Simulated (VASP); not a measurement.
# K3TeBr (Pm-3m) in VASP: notebook

One crystal, K3TeBr, is run at these levels: BLYP, LDA; tasks: single point.

All numbers are computed with VASP 6.6.1; they aren't measurements. Logs are shortened: lines on timing, memory, paths and dates and some standing lists are left out, and cuts for length are marked.

### Step 1. The crystal as given

It takes space group Pm-3m (No. 221, cubic). The conventional cell has a = 6.355 Å, b = 6.355 Å, c = 6.355 Å, α = 90.00°, β = 90.00°, γ = 90.00°. Around Br (site symmetry m-3m) lie 12 K at 4.49 Å. Te (site symmetry m-3m) is surrounded by 6 K at 3.18 Å. K (site symmetry 4/mmm) is surrounded by 2 Te at 3.18 Å.

The cell was built by a generator and needn't be a form met in nature.

### Step 2. Single point, BLYP

File INCAR:

```
SYSTEM = K3TeBr
PREC = Accurate
ENCUT = 520
EDIFF = 1E-7
ISMEAR = 0
SIGMA = 0.01
LREAL = .FALSE.
LASPH = .TRUE.
NELM = 80
ALGO = Normal
ISIF = 2
LWAVE = .FALSE.
LCHARG = .FALSE.
GGA = B5
ALDAX = 1.0
AGGAX = 1.0
AGGAC = 1.0
ALDAC = 0.0
NBANDS = 28
```

File KPOINTS:

```
Automatic mesh
0
G
  4 4 4
  0 0 0
```

File POSCAR:

```
K3TeBr
1.0
    6.3551846791      0.0000000000      0.0000000000
    0.0000000000      6.3551846791      0.0000000000
    0.0000000000      0.0000000000      6.3551846791
Br Te K
1 1 3
Direct
    0.0000000000      0.0000000000      0.0000000000
    0.5000000000      0.5000000000      0.5000000000
    0.5000000000      0.5000000000      0.0000000000
    0.5000000000      0.0000000000      0.5000000000
    0.0000000000      0.5000000000      0.5000000000
```

Potentials or basis: VASP PAW PBE potentials, release 64 (Br, Te, K_sv).

Command:

```bash
> cat potpaw_PBE.64/Br/POTCAR potpaw_PBE.64/Te/POTCAR potpaw_PBE.64/K_sv/POTCAR > POTCAR
> mpirun -np 1 vasp_std > vasp.out
```

OUTCAR:

```text
SYSTEM = K3TeBr
   PREC = Accurate
   ENCUT = 520
   EDIFF = 1E-7
   ISMEAR = 0
   LREAL = .FALSE.
   LASPH = .TRUE.
   NELM = 80
   ISIF = 2
   GGA = B5

 ion  position               nearest neighbor table
   1  0.000  0.000  0.000-
   2  0.500  0.500  0.500-   3 3.18   4 3.18   5 3.18   3 3.18   4 3.18   5 3.18
   3  0.500  0.500  0.000-   2 3.18   2 3.18
   4  0.500  0.000  0.500-   2 3.18   2 3.18
   5  0.000  0.500  0.500-   2 3.18   2 3.18

  LATTYP: Found a simple cubic cell.
 ALAT       =     6.3551846791

  Lattice vectors:

 A1 = (   6.3551846791,   0.0000000000,   0.0000000000)
 A2 = (   0.0000000000,   6.3551846791,   0.0000000000)
 A3 = (   0.0000000000,   0.0000000000,   6.3551846791)

Analysis of symmetry for initial positions (statically):
=====================================================================
 Subroutine PRICEL returns:
 Original cell was already a primitive cell.

 Routine SETGRP: Setting up the symmetry group for a
 simple cubic supercell.

 Subroutine GETGRP returns: Found 48 space group operations
 (whereof 48 operations were pure point group operations)
 out of a pool of 48 trial point group operations.

The static configuration has the point symmetry O_h .

Analysis of symmetry for dynamics (positions and initial velocities):
=====================================================================
 Subroutine PRICEL returns:
 Original cell was already a primitive cell.

 Routine SETGRP: Setting up the symmetry group for a
 simple cubic supercell.

 Subroutine GETGRP returns: Found 48 space group operations
 (whereof 48 operations were pure point group operations)
 out of a pool of 48 trial point group operations.

The dynamic configuration has the point symmetry O_h .

 Subroutine INISYM returns: Found 48 space group operations
 (whereof 48 operations are pure point group operations),
 and found     1 'primitive' translations

----------------------------------------------------------------------------------------

                                     Primitive cell

  volume of cell :     256.6756

  direct lattice vectors                    reciprocal lattice vectors
     6.355184679  0.000000000  0.000000000     0.157351840  0.000000000  0.000000000
     0.000000000  6.355184679  0.000000000     0.000000000  0.157351840  0.000000000
     0.000000000  0.000000000  6.355184679     0.000000000  0.000000000  0.157351840

  length of vectors
     6.355184679  6.355184679  6.355184679     0.157351840  0.157351840  0.157351840

  position of ions in fractional coordinates (direct lattice)
     0.000000000  0.000000000  0.000000000
     0.500000000  0.500000000  0.500000000
     0.500000000  0.500000000  0.000000000
     0.500000000  0.000000000  0.500000000
     0.000000000  0.500000000  0.500000000

  ion indices of the primitive-cell ions
   primitive index   ion index
                 1           1
                 2           2
                 3           3
                 4           4
                 5           5

----------------------------------------------------------------------------------------

 KPOINTS: Automatic mesh

Automatic generation of k-mesh.
 Grid dimensions read from file:
 generate k-points for:    4    4    4

 Generating k-lattice:

  Cartesian coordinates                     Fractional coordinates (reciprocal lattice)
     0.039337960  0.000000000  0.000000000     0.250000000  0.000000000  0.000000000
     0.000000000  0.039337960  0.000000000     0.000000000  0.250000000  0.000000000
     0.000000000  0.000000000  0.039337960     0.000000000  0.000000000  0.250000000

  Length of vectors
     0.039337960  0.039337960  0.039337960

  Shift w.r.t. Gamma in fractional coordinates (k-lattice)
     0.000000000  0.000000000  0.000000000

 Subroutine IBZKPT returns following result:
 ===========================================

 Found     10 irreducible k-points:

 Following reciprocal coordinates:
            Coordinates               Weight
  0.000000  0.000000  0.000000      1.000000
  0.250000  0.000000  0.000000      6.000000
  0.500000  0.000000  0.000000      3.000000
  0.250000  0.250000  0.000000     12.000000
  0.500000  0.250000  0.000000     12.000000
  0.500000  0.500000  0.000000      3.000000
  0.250000  0.250000  0.250000      8.000000
  0.500000  0.250000  0.250000     12.000000
  0.500000  0.500000  0.250000      6.000000
  0.500000  0.500000  0.500000      1.000000
   k-points           NKPTS =     10   k-points in BZ     NKDIM =     10   number of bands    NBANDS=     28
   number of dos      NEDOS =    301   number of ions     NIONS =      5
   total plane-waves  NPLWV = 110592
   dimension x,y,z NGX =    48 NGY =   48 NGZ =   48
   dimension x,y,z NGXF=    96 NGYF=   96 NGZF=   96
   ions per type =               1   1   3
   NGX,Y,Z   is equivalent  to a cutoff of  12.56, 12.56, 12.56 a.u.
   NGXF,Y,Z  is equivalent  to a cutoff of  25.11, 25.11, 25.11 a.u.
 SYSTEM =  K3TeBr
   PREC   = accura    normal or accurate (medium, high low for compatibility)
   ISTART =      0    job   : 0-new  1-cont  2-samecut
   ICHARG =      2    charge: 1-file 2-atom 10-const
   ISPIN  =      1    spin polarized calculation?
   LNONCOLLINEAR =      F non collinear calculations
   LSORBIT =      F    spin-orbit coupling
   LASPH  =      T    aspherical Exc in radial PAW
   ENCUT  =  520.0 eV  38.22 Ry    6.18 a.u.  11.82 11.82 11.82*2*pi/ulx,y,z
   NELM   =     80;   NELMIN=  2; NELMDL= -5     # of ELM steps
   EDIFF  = 0.1E-06   stopping-criterion for ELM
   LREAL  =      F    real-space projection
   EDIFFG = 0.1E-05   stopping-criterion for IOM
   NSW    =      0    number of steps for IOM
   IBRION =     -1    ionic relax: 0-MD 1-quasi-New 2-CG
   NFREE  =      0    steps in history (QN), initial steepest desc. (CG)
   ISIF   =      2    stress and relaxation
   ISYM   =      2    0-nonsym 1-usesym 2-fastsym
   POTIM  = 0.5000    time-step for ionic-motion
   TEBEG  =    0.0;   TEEND  =   0.0 temperature during run
   PSTRESS=    0.0 pullay stress
   NELECT =      40.0000    total number of electrons
   NUPDOWN=      -1.0000    fix difference up-down
   EMIN   =  10.00;   EMAX   =-10.00  energy-range for DOS
   EFERMI =   0.00;   METHOD = LEGACY
   ISMEAR =     0;   SIGMA  =   0.01  broadening in eV -4-tet -1-fermi 0-gaus
   EFERMI_NEDOS =   21; number of points for ismear=-14 and -15
   IALGO  =     38    algorithm
   IMIX   =      4    mixing-type and parameters
     AMIX     =   0.40;   BMIX     =  1.00
     AMIX_MAG =   1.60;   BMIX_MAG =  1.00
  volume/ion in A,a.u.               =      51.34       346.43
  Fermi-wavevector in a.u.,A,eV,Ry     =   0.880981  1.664813 10.559861  0.776128
  Thomas-Fermi vector in A             =   2.001415
   LORBIT       =      0    0 simple, 1 ext, 2 COOP (PROOUT), +10 PAW based schemes
   GGA     = B5    functional components
   LHFCALC =     F    Hartree Fock is set to
   AEXX    =    0.0000 exact exchange contribution
   IVDW    =     0    specifies the selected vdW correction
   LEPSILON=     F    determine dielectric tensor
   LRPA    =     F    only Hartree local field effects (RPA)
 non-spin polarized calculation
 Gauss-broadening in eV      SIGMA  =   0.01
  energy-cutoff  :      520.00
  volume of cell :      256.68
 maximum number of plane-waves:      6968
 NGX is ok and might be reduce to    48
   NGX = 23   NGY = 23   NGZ = 23

 number of electron      39.9999990 magnetization

 Free energy of the ion-electron system (eV)
  ---------------------------------------------------
  ext. energy  EPLUGINS =         0.00000000
  ---------------------------------------------------
  free energy    TOTEN  =       -12.03807485 eV

  energy without entropy =      -12.03807485  energy(sigma->0) =      -12.03807485

 E-fermi :  -0.3682     XC(G=0):  -5.8688

 val. band max:       -0.4581927652   @ k =   0.0000   0.0000   0.0000
 cond. band min:       1.3669391645   @ k =   0.0000   0.0000   0.0000
 fundamental gap:      1.8251319296
 Fermi energy:        -0.3681982718

 k-point     1 :       0.0000    0.0000    0.0000
  band No.  band energies     occupation
      1     -30.4102      2.00000
      2     -30.4015      2.00000
      3     -30.4015      2.00000
      4     -14.0504      2.00000
      5     -14.0504      2.00000
      6     -14.0504      2.00000
[... 20 lines left out ...]
     27       6.3864      0.00000
     28       6.3947      0.00000

 k-point     2 :       0.2500    0.0000    0.0000
  band No.  band energies     occupation
      1     -30.4091      2.00000
      2     -30.4026      2.00000
      3     -30.4014      2.00000
      4     -14.0466      2.00000
      5     -14.0448      2.00000
      6     -14.0448      2.00000
[... 20 lines left out ...]
     27       5.4854      0.00000
     28       5.9571      0.00000

 k-point     3 :       0.5000    0.0000    0.0000
  band No.  band energies     occupation
      1     -30.4073      2.00000
      2     -30.4044      2.00000
      3     -30.4014      2.00000
      4     -14.0390      2.00000
      5     -14.0368      2.00000
      6     -14.0368      2.00000
[... 20 lines left out ...]
     27       5.0384      0.00000
     28       5.4136      0.00000

 k-point     4 :       0.2500    0.2500    0.0000
  band No.  band energies     occupation
      1     -30.4081      2.00000
      2     -30.4029      2.00000
      3     -30.4021      2.00000
      4     -14.0562      2.00000
      5     -14.0395      2.00000
      6     -14.0341      2.00000
[... 144 lines left out ...]
     27       5.1364      0.00000
     28       5.2211      0.00000

 k-point     9 :       0.5000    0.5000    0.2500
  band No.  band energies     occupation
      1     -30.4044      2.00000
      2     -30.4044      2.00000
      3     -30.4044      2.00000
      4     -14.1094      2.00000
      5     -14.0597      2.00000
      6     -14.0488      2.00000
[... 20 lines left out ...]
     27       4.9135      0.00000
     28       5.5820      0.00000

 k-point    10 :       0.5000    0.5000    0.5000
  band No.  band energies     occupation
      1     -30.4044      2.00000
      2     -30.4044      2.00000
      3     -30.4044      2.00000
      4     -14.1439      2.00000
      5     -14.0576      2.00000
      6     -14.0576      2.00000
[... 20 lines left out ...]
     27       4.2177      0.00000
     28       5.8037      0.00000

------------------------ aborting loop because EDIFF is reached ----------------------------------------

  FORCE on cell =-STRESS in cart. coord.  units (eV):
  Direction    XX          YY          ZZ          XY          YZ          ZX
  --------------------------------------------------------------------------------------
  -------------------------------------------------------------------------------------
  Total        2.8068056      2.8068056      2.8068056      0.0000000      0.0000000      0.0000000
  in kB       17.5201733     17.5201733     17.5201733      0.0000000      0.0000000      0.0000000
  external PRESSURE =      17.5201733 kB  Pullay stress =       0.0000000 kB

 VOLUME and BASIS-vectors are now :
 -----------------------------------------------------------------------------
  energy-cutoff  :      520.00
  volume of cell :      256.68
      direct lattice vectors                 reciprocal lattice vectors
     6.355184679  0.000000000  0.000000000     0.157351840  0.000000000  0.000000000
     0.000000000  6.355184679  0.000000000     0.000000000  0.157351840  0.000000000
     0.000000000  0.000000000  6.355184679     0.000000000  0.000000000  0.157351840

 POSITION                                       TOTAL-FORCE (eV/Angst)
 -----------------------------------------------------------------------------------
      0.00000      0.00000      0.00000         0.000000      0.000000      0.000000
      3.17759      3.17759      3.17759         0.000000      0.000000      0.000000
      3.17759      3.17759      0.00000         0.000000      0.000000      0.000000
      3.17759      0.00000      3.17759         0.000000      0.000000      0.000000
      0.00000      3.17759      3.17759         0.000000      0.000000      0.000000
 -----------------------------------------------------------------------------------
    total drift:                                0.000000      0.000000     -0.000000

  FREE ENERGIE OF THE ION-ELECTRON SYSTEM (eV)
  ---------------------------------------------------
  free  energy   TOTEN  =       -12.0380748504 eV

  energy  without entropy=      -12.0380748504  energy(sigma->0) =      -12.03807485
```

Wall time 94 s (1 thread of Intel Xeon Platinum 8559C (Emerald Rapids), shared host); peak memory 0.34 GiB.

Results:

```yaml
Free_energy: -12.0381 eV
Pressure: 1.8 GPa
Band_gap_on_the_k_mesh: 1.83 eV, direct
```

Levels at points of the mesh, in eV from the valence-band top:
```csv
k point,band 16,band 17,band 18,band 19,band 20,band 21,band 22,band 23,band 24,band 25
"(0.00, 0.00, 0.00)",-1.35,-1.35,0.00,0.00,0.00,1.83,3.89,3.89,4.42,4.42
"(0.50, 0.00, 0.00)",-1.34,-1.34,-0.80,-0.10,-0.10,3.25,3.36,4.67,4.71,4.78
"(0.50, 0.50, 0.00)",-1.53,-1.34,-0.69,-0.69,-0.15,3.50,3.96,4.52,4.52,4.69
"(0.50, 0.50, 0.50)",-1.41,-1.41,-0.86,-0.86,-0.86,4.42,4.62,4.62,4.62,4.68
```

Caveat: the PAW data sets were made with another functional, which shifts forces and pressure a little; spin-orbit coupling is left out, which moves the levels of the heavy elements.

### Step 3. Single point, LDA (strain trig of -0.005)

File INCAR:

```
SYSTEM = K3TeBr
PREC = Accurate ; ENCUT = 520
EDIFF = 1E-6 ; ISMEAR = 0
SIGMA = 0.01 ; LREAL = .FALSE.
LASPH = .TRUE. ; NELM = 100
ALGO = Normal ; ISIF = 2
LWAVE = .FALSE. ; LCHARG = .TRUE.
LELF = .TRUE. ; LVHAR = .TRUE.
NBANDS = 28
```

KPOINTS is that of step 2.

Edit POSCAR of step 2 so:

```diff
@@ -2,5 +2,5 @@
 1.0
-    6.3551846791      0.0000000000      0.0000000000
-    0.0000000000      6.3551846791      0.0000000000
-    0.0000000000      0.0000000000      6.3551846791
+    6.3551846791     -0.0317759234     -0.0317759234
+   -0.0317759234      6.3551846791     -0.0317759234
+   -0.0317759234     -0.0317759234      6.3551846791
 Br Te K
```

Potentials or basis: VASP PAW LDA potentials, release 64 (Br, Te, K_sv).

Command:

```bash
> cat potpaw_LDA.64/Br/POTCAR potpaw_LDA.64/Te/POTCAR potpaw_LDA.64/K_sv/POTCAR > POTCAR
> mpirun -np 1 vasp_std > vasp.out
```

Wall time 67 s (1 thread of Intel Xeon Platinum 8559C (Emerald Rapids), shared host); peak memory 0.3 GiB.

The run converged. Its results:

```
Free energy            : -14.4570 eV
Pressure               : 0.0 GPa
Band gap on the k mesh : 1.64 eV, direct
```

Levels at points of the mesh, in eV from the valence-band top:
| k point | band 17 | band 18 | band 19 | band 20 | band 21 | band 22 | band 23 | band 24 |
| --- | --- | --- | --- | --- | --- | --- | --- | --- |
| (0.00, 0.00, 0.00) | -1.25 | -0.01 | -0.01 | 0.00 | 1.64 | 3.73 | 3.73 | 4.33 |
| (0.50, 0.00, 0.00) | -1.24 | -0.85 | -0.11 | -0.11 | 3.09 | 3.21 | 4.50 | 4.60 |
| (0.50, 0.50, 0.00) | -1.23 | -0.71 | -0.69 | -0.16 | 3.31 | 3.84 | 4.33 | 4.38 |
| (0.50, 0.50, 0.50) | -1.32 | -0.91 | -0.91 | -0.89 | 4.36 | 4.37 | 4.37 | 4.44 |

Caveat: spin-orbit coupling is left out, which moves the levels of the heavy elements.
